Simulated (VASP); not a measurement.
# CuSe (P6_3/mmc) in VASP: relaxation of cell and atoms with PBEsol

Aim: the relaxation of cell and atoms of CuSe with PBEsol.

Program: VASP 6.6.1. These are calculated values, not measurements. Logs are shortened: lines on timing, memory, paths and dates and some standing lists are left out, and cuts for length are marked.

## 1. The cell of the first run

It takes space group P6_3/mmc (No. 194, hexagonal). The conventional cell has a = 3.814 Å, b = 3.814 Å, c = 5.167 Å, α = 90.00°, β = 90.00°, γ = 120.00°. Cu (site symmetry -3m) has 6 Se at 2.55 Å and 2 Cu at 2.58 Å within 3.4 Å. Within 3.4 Å of Se (site symmetry -6m2) lie 6 Cu at 2.55 Å and 6 Se at 3.39 Å.

## 2. Relaxation of cell and atoms, PBEsol, collinear spin

INCAR reads:

```
SYSTEM = CuSe
ALGO = Normal
EDIFF = 1E-6
EDIFFG = -0.01
ENCUT = 600
GGA = PS
IBRION = 2
ISIF = 3
ISMEAR = 0
ISPIN = 2
LASPH = .TRUE.
LCHARG = .FALSE.
LMAXMIX = 4
LORBIT = 11
LREAL = .FALSE.
LWAVE = .FALSE.
MAGMOM = 0.05 0.05 0 0
NELM = 150
NSW = 50
PREC = Accurate
SIGMA = 0.05
```

KPOINTS reads:

```
k-points
0
G
  10 10 6
  0 0 0
```

POSCAR reads:

```
CuSe
1.0
    3.8141689880      0.0000000000      0.0000000000
   -1.9070844940      3.3031672379      0.0000000000
    0.0000000000      0.0000000000      5.1672733944
Cu Se
2 2
Direct
    0.0000000000      0.0000000000      0.0000000000
    0.0000000000      0.0000000000      0.5000000000
    0.3333333333      0.6666666667      0.2500000000
    0.6666666667      0.3333333333      0.7500000000
```

Potentials or basis: VASP PAW PBE potentials, release 64 (Cu, Se).

Started as:

```console
> cat potpaw_PBE.64/Cu/POTCAR potpaw_PBE.64/Se/POTCAR > POTCAR
> mpirun -np 1 vasp_std > vasp.out
```

OUTCAR:

```text
SYSTEM = CuSe
   EDIFF = 1E-6
   EDIFFG = -0.01
   ENCUT = 600
   GGA = PS
   IBRION = 2
   ISIF = 3
   ISMEAR = 0
   ISPIN = 2
   LASPH = .TRUE.
   LORBIT = 11
   LREAL = .FALSE.
   NELM = 150
   NSW = 50
   PREC = Accurate

 ion  position               nearest neighbor table
   1  0.000  0.000  0.000-   3 2.55   4 2.55   3 2.55   4 2.55   4 2.55   3 2.55   2 2.58   2 2.58

   2  0.000  0.000  0.500-   3 2.55   4 2.55   3 2.55   4 2.55   4 2.55   3 2.55   1 2.58   1 2.58

   3  0.333  0.667  0.250-   1 2.55   2 2.55   1 2.55   2 2.55   1 2.55   2 2.55
   4  0.667  0.333  0.750-   1 2.55   2 2.55   1 2.55   2 2.55   1 2.55   2 2.55

  LATTYP: Found a hexagonal cell.
 ALAT       =     3.8141689880
 C/A-ratio  =     1.3547573300

  Lattice vectors:

 A1 = (   3.8141689880,   0.0000000000,   0.0000000000)
 A2 = (  -1.9070844940,   3.3031672379,   0.0000000000)
 A3 = (   0.0000000000,   0.0000000000,   5.1672733944)

Analysis of symmetry for initial positions (statically):
=====================================================================
 Subroutine PRICEL returns:
 Original cell was already a primitive cell.

 Routine SETGRP: Setting up the symmetry group for a
 hexagonal supercell.

 Subroutine GETGRP returns: Found 24 space group operations
 (whereof 12 operations were pure point group operations)
 out of a pool of 24 trial point group operations.

The static configuration has the point symmetry D_3d.
 The point group associated with its full space group is D_6h.

Analysis of symmetry for dynamics (positions and initial velocities):
=====================================================================
 Subroutine PRICEL returns:
 Original cell was already a primitive cell.

 Routine SETGRP: Setting up the symmetry group for a
 hexagonal supercell.

 Subroutine GETGRP returns: Found 24 space group operations
 (whereof 12 operations were pure point group operations)
 out of a pool of 24 trial point group operations.

The dynamic configuration has the point symmetry D_3d.
 The point group associated with its full space group is D_6h.

Analysis of structural, dynamic, and magnetic symmetry:
=====================================================================
 Subroutine PRICEL returns:
 Original cell was already a primitive cell.

 Routine SETGRP: Setting up the symmetry group for a
 hexagonal supercell.

 Subroutine GETGRP returns: Found 24 space group operations
 (whereof 12 operations were pure point group operations)
[... 122 lines left out ...]
   ISMEAR =     0;   SIGMA  =   0.05  broadening in eV -4-tet -1-fermi 0-gaus
   EFERMI_NEDOS =   21; number of points for ismear=-14 and -15
   IALGO  =     38    algorithm
   IMIX   =      4    mixing-type and parameters
     AMIX     =   0.40;   BMIX     =  1.00
     AMIX_MAG =   1.60;   BMIX_MAG =  1.00
  volume/ion in A,a.u.               =      16.28       109.83
  Fermi-wavevector in a.u.,A,eV,Ry     =   1.318370  2.491357 23.648262  1.738098
  Thomas-Fermi vector in A             =   2.448344
   LORBIT       =     11    0 simple, 1 ext, 2 COOP (PROOUT), +10 PAW based schemes
   GGA     = PS    functional components
   LHFCALC =     F    Hartree Fock is set to
   AEXX    =    0.0000 exact exchange contribution
   IVDW    =     0    specifies the selected vdW correction
   LEPSILON=     F    determine dielectric tensor
   LRPA    =     F    only Hartree local field effects (RPA)
 conjugate gradient relaxation of ions
 spin polarized calculation
 Gauss-broadening in eV      SIGMA  =   0.05
  energy-cutoff  :      600.00
  volume of cell :       65.10
 maximum number of plane-waves:      2190
   NGX = 15   NGY = 15   NGZ = 21

--------------------------------------- Ionic step        1  -------------------------------------------

 number of electron      34.0000029 magnetization      -0.0000195

 number of electron      34.0000029 magnetization       0.0000040

 Free energy of the ion-electron system (eV)
  ---------------------------------------------------
  ext. energy  EPLUGINS =         0.00000000
  ---------------------------------------------------
  free energy    TOTEN  =       -16.68745503 eV

  energy without entropy =      -16.68520867  energy(sigma->0) =      -16.68633185

------------------------ aborting loop because EDIFF is reached ----------------------------------------

  FORCE on cell =-STRESS in cart. coord.  units (eV):
  Direction    XX          YY          ZZ          XY          YZ          ZX
  --------------------------------------------------------------------------------------
  -------------------------------------------------------------------------------------
  Total        0.1051553      0.1051553      0.1319645      0.0000000      0.0000000      0.0000000
  in kB        2.5879148      2.5879148      3.2476985      0.0000000      0.0000000      0.0000000
  external PRESSURE =       2.8078427 kB  Pullay stress =       0.0000000 kB
[... 67 lines left out ...]
 number of electron      34.0000027 magnetization      -0.0000001

 number of electron      34.0000027 magnetization       0.0000003

 Free energy of the ion-electron system (eV)
  ---------------------------------------------------
  ext. energy  EPLUGINS =         0.00000000
  ---------------------------------------------------
  free energy    TOTEN  =       -16.68764414 eV

  energy without entropy =      -16.68538508  energy(sigma->0) =      -16.68651461

 E-fermi :   6.1456     XC(G=0): -11.3129

 val. band max:        6.1160471812   @ k =   0.4000   0.0000   0.1667
 cond. band min:       6.1722936185   @ k =   0.4000   0.1000   0.5000
 fundamental gap:      0.0562464374
 Fermi energy:         6.1455915776

 spin component 1

 k-point     1 :       0.0000    0.0000    0.0000
  band No.  band energies     occupation
      1      -9.0194      1.00000
      2      -6.6091      1.00000
      3      -0.6062      1.00000
      4       1.2780      1.00000
      5       1.2780      1.00000
      6       2.1474      1.00000
[... 565 lines left out ...]
     20       9.9261      0.00000
     21      11.2890      0.00000

 [... further k-points ...]

 spin component 2

 k-point     1 :       0.0000    0.0000    0.0000
  band No.  band energies     occupation
      1      -9.0194      1.00000
      2      -6.6091      1.00000
      3      -0.6062      1.00000
      4       1.2780      1.00000
      5       1.2780      1.00000
      6       2.1474      1.00000
[... 598 lines left out ...]
  FREE ENERGIE OF THE ION-ELECTRON SYSTEM (eV)
  ---------------------------------------------------
  free  energy   TOTEN  =       -16.6876441409 eV

  energy  without entropy=      -16.6853850850  energy(sigma->0) =      -16.68651461

 reached required accuracy - stopping structural energy minimisation

 total charge

# of ion       s       p       d       tot
------------------------------------------
    1        0.376   0.368   9.197   9.941
    2        0.376   0.368   9.197   9.941
    3        1.488   2.236   0.059   3.783
    4        1.488   2.236   0.059   3.783
--------------------------------------------------
tot          3.728   5.206  18.512  27.446

 magnetization (x)

# of ion       s       p       d       tot
------------------------------------------
    1       -0.000   0.000   0.000   0.000
    2       -0.000   0.000   0.000   0.000
    3       -0.000  -0.000  -0.000  -0.000
    4       -0.000  -0.000  -0.000  -0.000
--------------------------------------------------
tot         -0.000  -0.000   0.000  -0.000
```

It took 3.4 min on 1 thread of Intel Xeon 6975P-C (Granite Rapids), shared host; peak memory 0.32 GiB.

What came out:

```
Free energy                                           : -16.6876 eV
Relaxed volume                                        : 16.32 Å³/atom
Relaxed cell                                          : a = 3.818 Å, b = 3.818 Å, c = 5.173 Å, α = 90.00°, β = 90.00°, γ = 120.00°
Space group after relaxing (to 0.1 Å)                 : P6_3/mmc (No. 194)
Energy gained by relaxing                             : 0.0 meV/atom
Ionic steps                                           : 3
Pressure after relaxing                               : 0.0 GPa
Band gap on the k mesh                                : zero (filled and empty bands overlap)
Net moment                                            : 0.00 μB per cell
Valence electrons inside the program's atomic spheres : Cu 9.94; Se 3.78
```

The path:
```tsv
step	energy change (eV)	largest force (eV/Å)	pressure (GPa)	volume (Å³)
1	0.0000	0.0000	0.28	65.10
2	-0.0002	0.0000	-0.20	65.37
3	-0.0002	0.0000	0.02	65.30
```

Final structure:
```
CELL_PARAMETERS angstrom
3.81765 0.00000 0.00000
-1.90883 3.30618 0.00000
0.00000 0.00000 5.17320
ATOMIC_POSITIONS crystal
Cu 0.00000 0.00000 0.00000
Cu 0.00000 0.00000 0.50000
Se 0.33333 0.66667 0.25000
Se 0.66667 0.33333 0.75000
```

Levels at points of the mesh, in eV from the Fermi level:
Spin up:
```
           k point  band 15  band 16  band 17  band 18  band 19  band 20
(0.00, 0.00, 0.00)    -1.43     0.39     0.39     0.41     1.98     2.30
(0.50, 0.00, 0.00)    -2.51    -2.32    -0.42     0.97     3.26     3.98
(0.00, 0.00, 0.50)    -0.12    -0.12    -0.12    -0.12     3.63     3.63
(0.50, 0.00, 0.50)    -1.20    -1.20    -0.60    -0.60     3.28     3.28
```
Spin down:
```tsv
k point	band 14	band 15	band 16	band 17	band 18	band 19	band 20	band 21
(0.00, 0.00, 0.00)	-1.43	-1.43	0.39	0.39	0.41	1.98	2.30	5.85
(0.50, 0.00, 0.00)	-2.52	-2.51	-2.32	-0.42	0.97	3.26	3.98	4.33
(0.00, 0.00, 0.50)	-2.43	-0.12	-0.12	-0.12	-0.12	3.63	3.63	5.91
(0.50, 0.00, 0.50)	-2.77	-1.20	-1.20	-0.60	-0.60	3.28	3.28	6.71
```

Caveat: the PAW data sets were made with another functional, which shifts forces and pressure a little.
